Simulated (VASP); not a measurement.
# BiSb (zincblende type) (F-43m) in VASP: a series of runs, part 3 of 3

VASP 6.6.1. The steps go on from the part before.

## 7. Relaxation of cell and atoms, PBEsol

This run uses another cell than the first one, of 30.00 Å³/atom.

Input file INCAR:

```
SYSTEM = BiSb
PREC     = Accurate       ! precision mode
ENCUT    = 600            ! plane-wave cutoff, eV
EDIFF    = 1E-6           ! SCF threshold, eV
ISMEAR   = -1             ! smearing method
SIGMA    = 0.08           ! smearing width, eV
LREAL    = .FALSE.        ! projectors in reciprocal space
LASPH    = .TRUE.         ! aspherical terms in the spheres
NELM     = 60             ! most SCF steps
ALGO     = Normal         ! electronic algorithm
ISIF     = 3              ! what is computed and relaxed
LWAVE    = .FALSE.        ! write WAVECAR
LCHARG   = .FALSE.        ! write CHGCAR
GGA      = PS             ! functional
IBRION   = 2              ! ionic algorithm
NSW      = 60             ! ionic steps
EDIFFG   = -0.005         ! ionic threshold
```

Input file KPOINTS:

```
Automatic mesh
0
G
  12 12 12
  0 0 0
```

Input file POSCAR:

```
BiSb
1.0
    0.0000000000      3.1072325060      3.1072325060
    3.1072325060      0.0000000000      3.1072325060
    3.1072325060      3.1072325060      0.0000000000
Bi Sb
1 1
Direct
    0.0000000000      0.0000000000      0.0000000000
    0.2500000000      0.2500000000      0.2500000000
```

Potentials or basis: VASP PAW PBE potentials, release 64 (Bi_d, Sb).

On the command line:

```bash
cat potpaw_PBE.64/Bi_d/POTCAR potpaw_PBE.64/Sb/POTCAR > POTCAR
mpirun -np 1 vasp_std > vasp.out
```

OUTCAR:

```text
SYSTEM = BiSb
   PREC = Accurate
   ENCUT = 600
   EDIFF = 1E-6
   ISMEAR = -1
   LREAL = .FALSE.
   LASPH = .TRUE.
   NELM = 60
   ISIF = 3
   GGA = PS
   IBRION = 2
   NSW = 60
   EDIFFG = -0.005

 ion  position               nearest neighbor table
   1  0.000  0.000  0.000-   2 2.69   2 2.69   2 2.69   2 2.69
   2  0.250  0.250  0.250-   1 2.69   1 2.69   1 2.69   1 2.69

  LATTYP: Found a face centered cubic cell.
 ALAT       =     6.2144650120

  Lattice vectors:

 A1 = (   0.0000000000,   3.1072325060,   3.1072325060)
 A2 = (   3.1072325060,   0.0000000000,   3.1072325060)
 A3 = (   3.1072325060,   3.1072325060,   0.0000000000)

Analysis of symmetry for initial positions (statically):
=====================================================================
 Subroutine PRICEL returns:
 Original cell was already a primitive cell.

 Routine SETGRP: Setting up the symmetry group for a
 face centered cubic supercell.

 Subroutine GETGRP returns: Found 24 space group operations
 (whereof 24 operations were pure point group operations)
 out of a pool of 48 trial point group operations.

The static configuration has the point symmetry T_d .

Analysis of symmetry for dynamics (positions and initial velocities):
=====================================================================
 Subroutine PRICEL returns:
 Original cell was already a primitive cell.

 Routine SETGRP: Setting up the symmetry group for a
 face centered cubic supercell.

 Subroutine GETGRP returns: Found 24 space group operations
 (whereof 24 operations were pure point group operations)
 out of a pool of 48 trial point group operations.

The dynamic configuration has the point symmetry T_d .

 Subroutine INISYM returns: Found 24 space group operations
 (whereof 24 operations are pure point group operations),
 and found     1 'primitive' translations

----------------------------------------------------------------------------------------

                                     Primitive cell

  volume of cell :      60.0000

  direct lattice vectors                    reciprocal lattice vectors
     0.000000000  3.107232506  3.107232506    -0.160914897  0.160914897  0.160914897
     3.107232506  0.000000000  3.107232506     0.160914897 -0.160914897  0.160914897
     3.107232506  3.107232506  0.000000000     0.160914897  0.160914897 -0.160914897

  length of vectors
     4.394290351  4.394290351  4.394290351     0.278712778  0.278712778  0.278712778

  position of ions in fractional coordinates (direct lattice)
     0.000000000  0.000000000  0.000000000
     0.250000000  0.250000000  0.250000000

  ion indices of the primitive-cell ions
   primitive index   ion index
                 1           1
                 2           2

----------------------------------------------------------------------------------------

 KPOINTS: Automatic mesh

Automatic generation of k-mesh.
 Grid dimensions read from file:
 generate k-points for:   12   12   12

 Generating k-lattice:

  Cartesian coordinates                     Fractional coordinates (reciprocal lattice)
    -0.013409575  0.013409575  0.013409575     0.083333333  0.000000000  0.000000000
     0.013409575 -0.013409575  0.013409575     0.000000000  0.083333333  0.000000000
     0.013409575  0.013409575 -0.013409575     0.000000000  0.000000000  0.083333333

  Length of vectors
     0.023226065  0.023226065  0.023226065

  Shift w.r.t. Gamma in fractional coordinates (k-lattice)
     0.000000000  0.000000000  0.000000000

 Subroutine IBZKPT returns following result:
 ===========================================

 Found     72 irreducible k-points:

 Following reciprocal coordinates:
            Coordinates               Weight
  0.000000  0.000000  0.000000      1.000000
  0.083333  0.000000  0.000000      8.000000
  0.166667  0.000000  0.000000      8.000000
  0.250000  0.000000  0.000000      8.000000
  0.333333  0.000000  0.000000      8.000000
  0.416667  0.000000  0.000000      8.000000
[... 16 lines left out ...]
  0.500000  0.166667  0.000000     24.000000
 -0.416667  0.166667  0.000000     24.000000
 [... further k-points ...]
   k-points           NKPTS =     72   k-points in BZ     NKDIM =     72   number of bands    NBANDS=     14
   number of dos      NEDOS =    301   number of ions     NIONS =      2
   total plane-waves  NPLWV =  46656
   dimension x,y,z NGX =    36 NGY =   36 NGZ =   36
   dimension x,y,z NGXF=    72 NGYF=   72 NGZF=   72
   ions per type =               1   1
   NGX,Y,Z   is equivalent  to a cutoff of  13.62, 13.62, 13.62 a.u.
   NGXF,Y,Z  is equivalent  to a cutoff of  27.24, 27.24, 27.24 a.u.
 SYSTEM =  BiSb
   PREC   = accura    normal or accurate (medium, high low for compatibility)
   ISTART =      0    job   : 0-new  1-cont  2-samecut
   ICHARG =      2    charge: 1-file 2-atom 10-const
   ISPIN  =      1    spin polarized calculation?
   LNONCOLLINEAR =      F non collinear calculations
   LSORBIT =      F    spin-orbit coupling
   LASPH  =      T    aspherical Exc in radial PAW
   ENCUT  =  600.0 eV  44.10 Ry    6.64 a.u.   8.78  8.78  8.78*2*pi/ulx,y,z
   NELM   =     60;   NELMIN=  2; NELMDL= -5     # of ELM steps
   EDIFF  = 0.1E-05   stopping-criterion for ELM
   LREAL  =      F    real-space projection
   EDIFFG = -.5E-02   stopping-criterion for IOM
   NSW    =     60    number of steps for IOM
   IBRION =      2    ionic relax: 0-MD 1-quasi-New 2-CG
   NFREE  =      1    steps in history (QN), initial steepest desc. (CG)
   ISIF   =      3    stress and relaxation
   ISYM   =      2    0-nonsym 1-usesym 2-fastsym
   POTIM  = 0.5000    time-step for ionic-motion
   TEBEG  =    0.0;   TEEND  =   0.0 temperature during run
   PSTRESS=    0.0 pullay stress
   NELECT =      20.0000    total number of electrons
   NUPDOWN=      -1.0000    fix difference up-down
   EMIN   =  10.00;   EMAX   =-10.00  energy-range for DOS
   EFERMI =   0.00;   METHOD = LEGACY
   ISMEAR =    -1;   SIGMA  =   0.08  broadening in eV -4-tet -1-fermi 0-gaus
   EFERMI_NEDOS =   21; number of points for ismear=-14 and -15
   IALGO  =     38    algorithm
   IMIX   =      4    mixing-type and parameters
     AMIX     =   0.40;   BMIX     =  1.00
     AMIX_MAG =   1.60;   BMIX_MAG =  1.00
  volume/ion in A,a.u.               =      30.00       202.45
  Fermi-wavevector in a.u.,A,eV,Ry     =   1.135101  2.145029 17.530477  1.288454
  Thomas-Fermi vector in A             =   2.271805
   LORBIT       =      0    0 simple, 1 ext, 2 COOP (PROOUT), +10 PAW based schemes
   GGA     = PS    functional components
   LHFCALC =     F    Hartree Fock is set to
   AEXX    =    0.0000 exact exchange contribution
   IVDW    =     0    specifies the selected vdW correction
   LEPSILON=     F    determine dielectric tensor
   LRPA    =     F    only Hartree local field effects (RPA)
 conjugate gradient relaxation of ions
 non-spin polarized calculation
  energy-cutoff  :      600.00
  volume of cell :       60.00
 maximum number of plane-waves:      2044
   NGX = 17   NGY = 17   NGZ = 17

--------------------------------------- Ionic step        1  -------------------------------------------

 number of electron      19.9999997 magnetization

 Free energy of the ion-electron system (eV)
  ---------------------------------------------------
  ext. energy  EPLUGINS =         0.00000000
  ---------------------------------------------------
  free energy    TOTEN  =        -6.60681633 eV

  energy without entropy =       -6.59101200  energy(sigma->0) =       -6.59891416

 E-fermi :   8.1019     XC(G=0):  -9.8792

 val. band max:        8.0765173549   @ k =   0.3333   0.2500   0.0000
 cond. band min:       8.1631277100   @ k =   0.0833   0.0833   0.0000
 fundamental gap:      0.0866103551
 Fermi energy:         8.1019021701

 k-point     1 :       0.0000    0.0000    0.0000
  band No.  band energies     occupation
      1     -15.5096      2.00000
      2     -15.5096      2.00000
      3     -15.5096      2.00000
      4     -15.4249      2.00000
      5     -15.4249      2.00000
      6      -6.9162      2.00000
      7       3.5013      2.00000
      8       5.9308      2.00000
      9       5.9308      2.00000
     10       5.9308      2.00000
     11       8.4682      0.02032
     12       8.4682      0.02032
     13       8.4682      0.02032
     14      11.3234      0.00000
[... 492 lines left out ...]
  FREE ENERGIE OF THE ION-ELECTRON SYSTEM (eV)
  ---------------------------------------------------
  free  energy   TOTEN  =        -8.2501389931 eV

  energy  without entropy=       -8.2301230649  energy(sigma->0) =       -8.24013103

[... ionic steps 4 to 19 ...]

--------------------------------------- Ionic step       20  -------------------------------------------

 number of electron      20.0000010 magnetization

------------------------ aborting loop because EDIFF is reached ----------------------------------------
[... 67 lines left out ...]
--------------------------------------- Ionic step       22  -------------------------------------------

 number of electron      20.0000009 magnetization

 Free energy of the ion-electron system (eV)
  ---------------------------------------------------
  ext. energy  EPLUGINS =         0.00000000
  ---------------------------------------------------
  free energy    TOTEN  =        -8.25023252 eV

  energy without entropy =       -8.23024472  energy(sigma->0) =       -8.24023862

 E-fermi :   3.9511     XC(G=0):  -8.2524

 val. band max:        3.9195202706   @ k =   0.5000   0.4167   0.0833
 cond. band min:       3.9582156964   @ k =   0.4167   0.3333   0.0833
 fundamental gap:      0.0386954258
 Fermi energy:         3.9511248273

 k-point     1 :       0.0000    0.0000    0.0000
  band No.  band energies     occupation
      1     -18.8771      2.00000
      2     -18.8771      2.00000
      3     -18.8771      2.00000
      4     -18.8584      2.00000
      5     -18.8584      2.00000
      6      -8.3461      2.00000
      7      -2.3511      2.00000
      8       2.4182      2.00000
      9       2.4182      2.00000
     10       2.4182      2.00000
     11       4.6825      0.00021
     12       4.6825      0.00021
     13       4.6825      0.00021
     14       7.4750      0.00000
[... 420 lines left out ...]
  FREE ENERGIE OF THE ION-ELECTRON SYSTEM (eV)
  ---------------------------------------------------
  free  energy   TOTEN  =        -8.2502325236 eV

  energy  without entropy=       -8.2302447217  energy(sigma->0) =       -8.24023862

 reached required accuracy - stopping structural energy minimisation
```

Run time: 6.4 min. Hardware: 1 thread of Intel Xeon 8481C, shared host; peak memory 0.28 GiB.

Results:

* Free energy: -8.2502 eV
* Relaxed volume: 43.28 Å³/atom
* Relaxed cell: a = 4.965 Å, b = 4.965 Å, c = 4.965 Å, α = 60.00°, β = 60.00°, γ = 60.00°
* Space group after relaxing (to 0.1 Å): F-43m (No. 216)
* Energy gained by relaxing: 821.7 meV/atom
* Ionic steps: 22
* Pressure after relaxing: 0.0 GPa
* Band gap on the k mesh: zero (bands 10 and 11 overlap by 0.84 eV)

The path:
| step | energy change (eV) | largest force (eV/Å) | pressure (GPa) | volume (Å³) |
| --- | --- | --- | --- | --- |
| 1 | 0.0000 | 0.0000 | 27.33 | 60.00 |
| 2 | -0.9940 | 0.0000 | -5.42 | 116.32 |
| 3 | -1.6433 | 0.0000 | -0.11 | 86.87 |
| 4 | -1.6433 | 0.0000 | 0.14 | 86.26 |
| 5 | -1.6433 | 0.0000 | 0.14 | 86.27 |
| 6 | -1.6433 | 0.0000 | 0.13 | 86.28 |
| 7 | -1.6433 | 0.0000 | 0.13 | 86.28 |
| 8 | -1.6433 | 0.0000 | 0.13 | 86.28 |
| 9 | -1.6433 | 0.0000 | 0.13 | 86.28 |
| 10 | -1.6433 | 0.0000 | 0.13 | 86.28 |
| 11 | -1.6433 | 0.0000 | 0.13 | 86.28 |
| 12 | -1.6433 | 0.0000 | 0.13 | 86.28 |
| 13 | -1.6433 | 0.0000 | 0.14 | 86.28 |
| 14 | -1.6433 | 0.0000 | 0.12 | 86.29 |
| 15 | -1.6433 | 0.0000 | 0.12 | 86.31 |
| 16 | -1.6433 | 0.0000 | 0.12 | 86.34 |
| 17 | -1.6434 | 0.0000 | 0.11 | 86.40 |
| 18 | -1.6434 | 0.0000 | 0.09 | 86.52 |
| 19 | -1.6434 | 0.0000 | -0.07 | 86.76 |
| 20 | -1.6434 | 0.0000 | -0.03 | 86.65 |
| 21 | -1.6434 | 0.0000 | -0.03 | 86.60 |
| 22 | -1.6434 | 0.0000 | -0.01 | 86.56 |

Final structure:
```
Bi Sb
1.0
     0.00000    3.51095    3.51095
     3.51095    0.00000    3.51095
     3.51095    3.51095    0.00000
Bi Sb
1 1
Direct
  0.00000 0.00000 0.00000
  0.25000 0.25000 0.25000
```

Caveat: the volume moved by over 15 % at a fixed basis, so the end points are rough; the PAW data sets were made with another functional, which shifts forces and pressure a little; spin-orbit coupling is left out, which moves the levels of the heavy elements.

## 8. Summary

```tsv
task	cell	k mesh	cutoff (eV)	gap on the mesh (eV)	pressure (GPa)
single point	a = 4.531 Å, angles 60.0°, 2 atoms	12 × 12 × 12	520	none	16.8
single point	a = 4.829 Å, angles 60.0°, 2 atoms	12 × 12 × 12	520	none	3.4
single point	a = 4.965 Å, angles 60.0°, 2 atoms	12 × 12 × 12	520	none	0.0
single point	a = 4.829 Å, angles 60.0°, 2 atoms	15 × 15 × 15	520	none	3.5
relaxation of cell and atoms	relaxed from a = 4.394 Å, angles 60.0°, 2 atoms	12 × 12 × 12	600	none	0.0
```

Alike in all rows: level PBEsol; potentials or basis VASP PAW PBE potentials, release 64 (Bi_d, Sb); no spin polarisation; smearing fermi-dirac 0.08 eV.

Caveats: the PAW data sets were made with another functional, which shifts forces and pressure a little; spin-orbit coupling is left out, which moves the levels of the heavy elements; the cell stands under pressure (at least some runs); the volume moved by over 15 % at a fixed basis, so the end points are rough (at least some runs).

Absolute energies hang on the potentials; compare differences alone.

The gap in the log of VASP goes by the Fermi energy; the results here count the filled bands.